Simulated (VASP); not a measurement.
# LuSb (CsCl type) (Pm-3m) in VASP: further runs

Runs on LuSb (CsCl type). Level: PBEsol. Tasks: single point.

Everything below comes from runs of VASP 6.6.1. Logs are shortened: lines on timing, memory, paths and dates and some standing lists are left out, and cuts for length are marked.

## 1. The cell of the first run

The structure is cubic, space group Pm-3m (No. 221). Conventional cell: a = 3.616 Å, b = 3.616 Å, c = 3.616 Å, α = 90.00°, β = 90.00°, γ = 90.00°. Within 4.1 Å of Lu (site symmetry m-3m) lie 8 Sb at 3.13 Å and 6 Lu at 3.62 Å. Sb (site symmetry m-3m) has 8 Lu at 3.13 Å and 6 Sb at 3.62 Å within 4.1 Å.

## 2. Single point, PBEsol (volume scaled by 0.95)

File INCAR:

```
ALGO     = Normal         # electronic algorithm
EDIFF    = 1E-7           # SCF threshold, eV
ENCUT    = 520            # plane-wave cutoff, eV
GGA      = PS             # functional
ISIF     = 2              # what is computed and relaxed
ISMEAR   = -1             # smearing method
LASPH    = T              # aspherical terms in the spheres
LCHARG   = F              # write CHGCAR
LREAL    = F              # projectors in reciprocal space
LWAVE    = F              # write WAVECAR
NBANDS   = 22             # bands
NELM     = 100            # most SCF steps
PREC     = Accurate       # precision mode
SIGMA    = 0.05           # smearing width, eV
```

File KPOINTS:

```
k-points
0
Gamma
  11 11 11
```

File POSCAR:

```
LuSb
1.0
    3.6162967121      0.0000000000      0.0000000000
    0.0000000000      3.6162967121      0.0000000000
    0.0000000000      0.0000000000      3.6162967121
Lu Sb
1 1
Direct
    0.0000000000      0.0000000000      0.0000000000
    0.5000000000      0.5000000000      0.5000000000
```

Potentials or basis: VASP PAW PBE potentials, release 64 (Lu, Sb).

The run is started by

```
$ cat potpaw_PBE.64/Lu/POTCAR potpaw_PBE.64/Sb/POTCAR > POTCAR
$ mpirun -np 1 vasp_std > vasp.out
```

OUTCAR:

```text
EDIFF = 1E-7
   ENCUT = 520
   GGA = PS
   ISIF = 2
   ISMEAR = -1
   LASPH = T
   LREAL = F
   NELM = 100
   PREC = Accurate

 ion  position               nearest neighbor table
   1  0.000  0.000  0.000-   2 3.13   2 3.13   2 3.13   2 3.13   2 3.13   2 3.13   2 3.13   2 3.13

   2  0.500  0.500  0.500-   1 3.13   1 3.13   1 3.13   1 3.13   1 3.13   1 3.13   1 3.13   1 3.13

  LATTYP: Found a simple cubic cell.
 ALAT       =     3.6162967121

  Lattice vectors:

 A1 = (   3.6162967121,   0.0000000000,   0.0000000000)
 A2 = (   0.0000000000,   3.6162967121,   0.0000000000)
 A3 = (   0.0000000000,   0.0000000000,   3.6162967121)

Analysis of symmetry for initial positions (statically):
=====================================================================
 Subroutine PRICEL returns:
 Original cell was already a primitive cell.

 Routine SETGRP: Setting up the symmetry group for a
 simple cubic supercell.

 Subroutine GETGRP returns: Found 48 space group operations
 (whereof 48 operations were pure point group operations)
 out of a pool of 48 trial point group operations.

The static configuration has the point symmetry O_h .

Analysis of symmetry for dynamics (positions and initial velocities):
=====================================================================
 Subroutine PRICEL returns:
 Original cell was already a primitive cell.

 Routine SETGRP: Setting up the symmetry group for a
 simple cubic supercell.

 Subroutine GETGRP returns: Found 48 space group operations
 (whereof 48 operations were pure point group operations)
 out of a pool of 48 trial point group operations.

The dynamic configuration has the point symmetry O_h .

 Subroutine INISYM returns: Found 48 space group operations
 (whereof 48 operations are pure point group operations),
 and found     1 'primitive' translations

----------------------------------------------------------------------------------------

                                     Primitive cell

  volume of cell :      47.2925

  direct lattice vectors                    reciprocal lattice vectors
     3.616296712  0.000000000  0.000000000     0.276525982  0.000000000  0.000000000
     0.000000000  3.616296712  0.000000000     0.000000000  0.276525982  0.000000000
     0.000000000  0.000000000  3.616296712     0.000000000  0.000000000  0.276525982

  length of vectors
     3.616296712  3.616296712  3.616296712     0.276525982  0.276525982  0.276525982

  position of ions in fractional coordinates (direct lattice)
     0.000000000  0.000000000  0.000000000
     0.500000000  0.500000000  0.500000000

  ion indices of the primitive-cell ions
   primitive index   ion index
                 1           1
                 2           2

----------------------------------------------------------------------------------------

 KPOINTS: k-points

Automatic generation of k-mesh.
 Grid dimensions read from file:
 generate k-points for:   11   11   11

 Generating k-lattice:

  Cartesian coordinates                     Fractional coordinates (reciprocal lattice)
     0.025138726  0.000000000  0.000000000     0.090909091  0.000000000  0.000000000
     0.000000000  0.025138726  0.000000000     0.000000000  0.090909091  0.000000000
     0.000000000  0.000000000  0.025138726     0.000000000  0.000000000  0.090909091

  Length of vectors
     0.025138726  0.025138726  0.025138726

  Shift w.r.t. Gamma in fractional coordinates (k-lattice)
     0.000000000  0.000000000  0.000000000

 Subroutine IBZKPT returns following result:
 ===========================================

 Found     56 irreducible k-points:

 Following reciprocal coordinates:
            Coordinates               Weight
  0.000000  0.000000  0.000000      1.000000
  0.090909  0.000000  0.000000      6.000000
  0.181818  0.000000  0.000000      6.000000
  0.272727  0.000000  0.000000      6.000000
  0.363636  0.000000  0.000000      6.000000
  0.454545  0.000000  0.000000      6.000000
[... 16 lines left out ...]
  0.181818  0.090909  0.090909     24.000000
  0.272727  0.090909  0.090909     24.000000
 [... further k-points ...]
   k-points           NKPTS =     56   k-points in BZ     NKDIM =     56   number of bands    NBANDS=     22
   number of dos      NEDOS =    301   number of ions     NIONS =      2
   total plane-waves  NPLWV =  21952
   dimension x,y,z NGX =    28 NGY =   28 NGZ =   28
   dimension x,y,z NGXF=    56 NGYF=   56 NGZF=   56
   ions per type =               1   1
   NGX,Y,Z   is equivalent  to a cutoff of  12.87, 12.87, 12.87 a.u.
   NGXF,Y,Z  is equivalent  to a cutoff of  25.74, 25.74, 25.74 a.u.
 SYSTEM =  unknown system
   PREC   = accura    normal or accurate (medium, high low for compatibility)
   ISTART =      0    job   : 0-new  1-cont  2-samecut
   ICHARG =      2    charge: 1-file 2-atom 10-const
   ISPIN  =      1    spin polarized calculation?
   LNONCOLLINEAR =      F non collinear calculations
   LSORBIT =      F    spin-orbit coupling
   LASPH  =      T    aspherical Exc in radial PAW
   ENCUT  =  520.0 eV  38.22 Ry    6.18 a.u.   6.72  6.72  6.72*2*pi/ulx,y,z
   NELM   =    100;   NELMIN=  2; NELMDL= -5     # of ELM steps
   EDIFF  = 0.1E-06   stopping-criterion for ELM
   LREAL  =      F    real-space projection
   EDIFFG = 0.1E-05   stopping-criterion for IOM
   NSW    =      0    number of steps for IOM
   IBRION =     -1    ionic relax: 0-MD 1-quasi-New 2-CG
   NFREE  =      0    steps in history (QN), initial steepest desc. (CG)
   ISIF   =      2    stress and relaxation
   ISYM   =      2    0-nonsym 1-usesym 2-fastsym
   POTIM  = 0.5000    time-step for ionic-motion
   TEBEG  =    0.0;   TEEND  =   0.0 temperature during run
   PSTRESS=    0.0 pullay stress
   NELECT =      30.0000    total number of electrons
   NUPDOWN=      -1.0000    fix difference up-down
   EMIN   =  10.00;   EMAX   =-10.00  energy-range for DOS
   EFERMI =   0.00;   METHOD = LEGACY
   ISMEAR =    -1;   SIGMA  =   0.05  broadening in eV -4-tet -1-fermi 0-gaus
   EFERMI_NEDOS =   21; number of points for ismear=-14 and -15
   IALGO  =     38    algorithm
   IMIX   =      4    mixing-type and parameters
     AMIX     =   0.40;   BMIX     =  1.00
     AMIX_MAG =   1.60;   BMIX_MAG =  1.00
  volume/ion in A,a.u.               =      23.65       159.57
  Fermi-wavevector in a.u.,A,eV,Ry     =   1.406645  2.658174 26.921172  1.978650
  Thomas-Fermi vector in A             =   2.528984
   LORBIT       =      0    0 simple, 1 ext, 2 COOP (PROOUT), +10 PAW based schemes
   GGA     = PS    functional components
   LHFCALC =     F    Hartree Fock is set to
   AEXX    =    0.0000 exact exchange contribution
   IVDW    =     0    specifies the selected vdW correction
   LEPSILON=     F    determine dielectric tensor
   LRPA    =     F    only Hartree local field effects (RPA)
 non-spin polarized calculation
  energy-cutoff  :      520.00
  volume of cell :       47.29
 maximum number of plane-waves:      1309
 NGX is ok and might be reduce to    28
   NGX = 13   NGY = 13   NGZ = 13

 number of electron      30.0000006 magnetization

 Free energy of the ion-electron system (eV)
  ---------------------------------------------------
  ext. energy  EPLUGINS =         0.00000000
  ---------------------------------------------------
  free energy    TOTEN  =       -10.88109084 eV

  energy without entropy =      -10.86710130  energy(sigma->0) =      -10.87409607

 E-fermi :   6.6620     XC(G=0): -11.3453

 val. band max:        6.6551889515   @ k =   0.4545   0.2727   0.0000
 cond. band min:       6.6661756535   @ k =   0.0909   0.0909   0.0000
 fundamental gap:      0.0109867020
 Fermi energy:         6.6619723695

 k-point     1 :       0.0000    0.0000    0.0000
  band No.  band energies     occupation
      1     -49.8270      2.00000
      2     -20.4468      2.00000
      3     -20.4468      2.00000
      4     -20.4468      2.00000
      5      -4.9863      2.00000
      6       1.4148      2.00000
[... 14 lines left out ...]
     21      10.5523      0.00000
     22      16.2587      0.00000

 k-point     2 :       0.0909    0.0000    0.0000
  band No.  band energies     occupation
      1     -49.8265      2.00000
      2     -20.4627      2.00000
      3     -20.4451      2.00000
      4     -20.4451      2.00000
      5      -4.8829      2.00000
      6       1.4101      2.00000
[... 14 lines left out ...]
     21      10.7227      0.00000
     22      15.5874      0.00000

 k-point     3 :       0.1818    0.0000    0.0000
  band No.  band energies     occupation
      1     -49.8254      2.00000
      2     -20.5051      2.00000
      3     -20.4408      2.00000
      4     -20.4408      2.00000
      5      -4.5824      2.00000
      6       1.3969      2.00000
[... 14 lines left out ...]
     21      11.8929      0.00000
     22      14.4313      0.00000

 k-point     4 :       0.2727    0.0000    0.0000
  band No.  band energies     occupation
      1     -49.8238      2.00000
      2     -20.5599      2.00000
      3     -20.4350      2.00000
      4     -20.4350      2.00000
      5      -4.1164      2.00000
      6       1.3710      2.00000
[... 14 lines left out ...]
     21      12.8104      0.00000
     22      13.3504      0.00000

 k-point     5 :       0.3636    0.0000    0.0000
  band No.  band energies     occupation
      1     -49.8224      2.00000
      2     -20.6097      2.00000
      3     -20.4297      2.00000
      4     -20.4297      2.00000
      5      -3.5594      2.00000
      6       1.1487      2.00000
[... 14 lines left out ...]
     21      12.6838      0.00000
     22      13.2420      0.00000

 k-point     6 :       0.4545    0.0000    0.0000
  band No.  band energies     occupation
      1     -49.8216      2.00000
      2     -20.6390      2.00000
      3     -20.4266      2.00000
      4     -20.4266      2.00000
      5      -3.1050      2.00000
      6       0.4542      2.00000
[... 14 lines left out ...]
     21      13.6534      0.00000
     22      13.6534      0.00000

 k-point     7 :       0.0909    0.0909    0.0000
  band No.  band energies     occupation
      1     -49.8261      2.00000
      2     -20.4621      2.00000
      3     -20.4598      2.00000
      4     -20.4435      2.00000
      5      -4.7819      2.00000
      6       1.4108      2.00000
[... 324 lines left out ...]
      6       1.3693      2.00000
[... 14 lines left out ...]
     21      12.0752      0.00000
     22      14.8349      0.00000

 k-point    21 :       0.4545    0.4545    0.0000
  band No.  band energies     occupation
      1     -49.8162      2.00000
      2     -20.6075      2.00000
      3     -20.6069      2.00000
      4     -20.4124      2.00000
      5      -2.4841      2.00000
      6       1.3726      2.00000
[... 14 lines left out ...]
     21      12.1863      0.00000
     22      15.2924      0.00000

 k-point    22 :       0.0909    0.0909    0.0909
  band No.  band energies     occupation
      1     -49.8257      2.00000
      2     -20.4616      2.00000
      3     -20.4581      2.00000
      4     -20.4581      2.00000
      5      -4.6831      2.00000
      6       1.4113      2.00000
[... 14 lines left out ...]
     21      12.4343      0.00000
     22      15.7514      0.00000

 k-point    23 :       0.1818    0.0909    0.0909
  band No.  band energies     occupation
      1     -49.8245      2.00000
      2     -20.5014      2.00000
      3     -20.4558      2.00000
      4     -20.4536      2.00000
      5      -4.3964      2.00000
      6       1.4008      2.00000
[... 14 lines left out ...]
     21      13.4761      0.00000
     22      14.8124      0.00000

 k-point    24 :       0.2727    0.0909    0.0909
  band No.  band energies     occupation
      1     -49.8230      2.00000
      2     -20.5557      2.00000
      3     -20.4500      2.00000
      4     -20.4477      2.00000
      5      -3.9545      2.00000
      6       1.3791      2.00000
[... 14 lines left out ...]
     21      13.8646      0.00000
     22      14.1109      0.00000

 [... further k-points ...]
[... 5 lines left out ...]
  --------------------------------------------------------------------------------------
  -------------------------------------------------------------------------------------
  Total        1.3258540      1.3258540      1.3258540      0.0000000      0.0000000     -0.0000000
  in kB       44.9173501     44.9173501     44.9173501      0.0000000      0.0000000     -0.0000000
  external PRESSURE =      44.9173501 kB  Pullay stress =       0.0000000 kB

 VOLUME and BASIS-vectors are now :
 -----------------------------------------------------------------------------
  energy-cutoff  :      520.00
  volume of cell :       47.29
      direct lattice vectors                 reciprocal lattice vectors
     3.616296712  0.000000000  0.000000000     0.276525982  0.000000000  0.000000000
     0.000000000  3.616296712  0.000000000     0.000000000  0.276525982  0.000000000
     0.000000000  0.000000000  3.616296712     0.000000000  0.000000000  0.276525982

 POSITION                                       TOTAL-FORCE (eV/Angst)
 -----------------------------------------------------------------------------------
      0.00000      0.00000      0.00000         0.000000      0.000000      0.000000
      1.80815      1.80815      1.80815         0.000000      0.000000      0.000000
 -----------------------------------------------------------------------------------
    total drift:                               -0.000000     -0.000000     -0.000000

  FREE ENERGIE OF THE ION-ELECTRON SYSTEM (eV)
  ---------------------------------------------------
  free  energy   TOTEN  =       -10.8810908403 eV

  energy  without entropy=      -10.8671013019  energy(sigma->0) =      -10.87409607
```

Wall time 44 s (1 thread of Intel Xeon Platinum 8259CL at 2.50GHz (Skylake/Cascade Lake), shared host); peak memory 0.21 GiB.

What came out:

| Property | Result |
| --- | --- |
| Free energy | -10.8811 eV |
| Pressure | 4.5 GPa |
| Band gap on the k mesh | zero (band 15 reaches 7.17 eV, above the bottom of band 16 at 6.17 eV) |

Levels at points of the mesh, in eV from the Fermi level:
| k point | band 12 | band 13 | band 14 | band 15 | band 16 | band 17 | band 18 | band 19 |
| --- | --- | --- | --- | --- | --- | --- | --- | --- |
| (0.00, 0.00, 0.00) | -5.22 | -0.81 | -0.81 | 0.51 | 0.51 | 0.51 | 3.39 | 3.89 |

Caveat: the PAW data sets were made with another functional, which shifts forces and pressure a little; spin-orbit coupling is left out, which moves the levels of the heavy elements.

## 3. Single point, PBEsol (volume scaled by 0.95)

File INCAR:

```
SYSTEM = LuSb
PREC = Accurate
ENCUT = 520
EDIFF = 1E-6
ISMEAR = -1
SIGMA = 0.05
LREAL = .False.
LASPH = .True.
NELM = 100
ALGO = Normal
ISIF = 2
LWAVE = .False.
LCHARG = .False.
GGA = PS
NBANDS = 22
```

File KPOINTS:

```
Automatic mesh
0
Gamma
  11 11 11
  0 0 0
```

POSCAR is that of step 2.

Potentials or basis: VASP PAW PBE potentials, release 64 (Lu, Sb).

The run is started by

```
$ cat potpaw_PBE.64/Lu/POTCAR potpaw_PBE.64/Sb/POTCAR > POTCAR
$ mpirun -np 1 vasp_std > vasp.out
```

Wall time 41 s (1 thread of Intel Xeon Platinum 8259CL at 2.50GHz (Skylake/Cascade Lake), shared host); peak memory 0.21 GiB.

It converged, with:

* Free energy: -10.8811 eV
* Pressure: 4.5 GPa
* Band gap on the k mesh: zero (band 15 reaches 7.17 eV, above the bottom of band 16 at 6.17 eV)

Levels at points of the mesh, in eV from the Fermi level:
| k point | band 12 | band 13 | band 14 | band 15 | band 16 | band 17 | band 18 | band 19 |
| --- | --- | --- | --- | --- | --- | --- | --- | --- |
| (0.00, 0.00, 0.00) | -5.22 | -0.81 | -0.81 | 0.51 | 0.51 | 0.51 | 3.39 | 3.89 |

Caveat: the PAW data sets were made with another functional, which shifts forces and pressure a little; spin-orbit coupling is left out, which moves the levels of the heavy elements.

[end of part 1 of 2]
